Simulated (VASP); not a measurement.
```xyz
2
Lattice="0.0000 3.1500 3.1500 3.1500 0.0000 3.1500 3.1500 3.1500 0.0000" Properties=species:S:1:pos:R:3 pbc="T T T"
Ca     0.0000     0.0000     0.0000
Te     3.1500     3.1500     3.1500
```

Computed with PBEsol GGA, VASP's PBE PAW potentials (set 64) (plane waves; VASP). Numerical set-up: 400 eV cut-off, 13×13×13 Γ-centred mesh, Gaussian smearing of 0.010 eV, potentials Ca_sv Te.

Problem. Give the direction-averaged independent-particle dielectric function (no local fields, no excitons; a broadening of 0.1 eV leaves a tail below the gap, and fine structure carries the noise of the k-mesh).

Solution. 
```json
[
 {"ħω (eV)": "0.00", "ε₁": "7.48", "ε₂": "0.00"},
 {"ħω (eV)": "0.40", "ε₁": "7.54", "ε₂": "0.03"},
 {"ħω (eV)": "0.90", "ε₁": "7.79", "ε₂": "0.07"},
 {"ħω (eV)": "1.40", "ε₁": "8.31", "ε₂": "0.14"},
 {"ħω (eV)": "1.80", "ε₁": "9.07", "ε₂": "0.25"},
 {"ħω (eV)": "2.30", "ε₁": "11.13", "ε₂": "0.80"},
 {"ħω (eV)": "2.80", "ε₁": "13.05", "ε₂": "5.26"},
 {"ħω (eV)": "3.20", "ε₁": "9.20", "ε₂": "8.02"},
 {"ħω (eV)": "3.70", "ε₁": "7.17", "ε₂": "9.34"},
 {"ħω (eV)": "4.20", "ε₁": "5.70", "ε₂": "9.49"},
 {"ħω (eV)": "4.60", "ε₁": "5.03", "ε₂": "9.96"},
 {"ħω (eV)": "5.10", "ε₁": "1.37", "ε₂": "9.96"},
 {"ħω (eV)": "5.60", "ε₁": "-0.94", "ε₂": "8.91"},
 {"ħω (eV)": "6.00", "ε₁": "-0.07", "ε₂": "7.71"},
 {"ħω (eV)": "6.50", "ε₁": "-2.88", "ε₂": "7.30"},
 {"ħω (eV)": "7.00", "ε₁": "-3.33", "ε₂": "4.57"},
 {"ħω (eV)": "7.40", "ε₁": "-3.09", "ε₂": "3.52"},
 {"ħω (eV)": "7.90", "ε₁": "-1.96", "ε₂": "2.21"},
 {"ħω (eV)": "8.40", "ε₁": "-1.56", "ε₂": "1.69"},
 {"ħω (eV)": "8.80", "ε₁": "-0.88", "ε₂": "1.90"},
 {"ħω (eV)": "9.30", "ε₁": "-0.96", "ε₂": "1.64"},
 {"ħω (eV)": "9.80", "ε₁": "-0.80", "ε₂": "1.84"},
 {"ħω (eV)": "10.20", "ε₁": "-0.89", "ε₂": "1.75"},
 {"ħω (eV)": "10.70", "ε₁": "-1.11", "ε₂": "1.30"},
 {"ħω (eV)": "11.20", "ε₁": "-0.76", "ε₂": "0.89"},
 {"ħω (eV)": "11.60", "ε₁": "-0.59", "ε₂": "0.73"},
 {"ħω (eV)": "12.10", "ε₁": "-0.43", "ε₂": "0.74"},
 {"ħω (eV)": "12.60", "ε₁": "-0.36", "ε₂": "0.55"},
 {"ħω (eV)": "13.00", "ε₁": "-0.17", "ε₂": "0.45"},
 {"ħω (eV)": "13.50", "ε₁": "-0.06", "ε₂": "0.45"},
 {"ħω (eV)": "14.00", "ε₁": "0.01", "ε₂": "0.38"},
 {"ħω (eV)": "14.50", "ε₁": "0.16", "ε₂": "0.38"}
]
```
ε₂ peaks at 4.9 eV (height 11.7), 6.2 eV (height 8.7); ε₁(0) averages 7.48, so the electronic refractive index below the gap tends to √7.48 = 2.73.

The compound is CaTe in the rock salt structure. It was relaxed first.
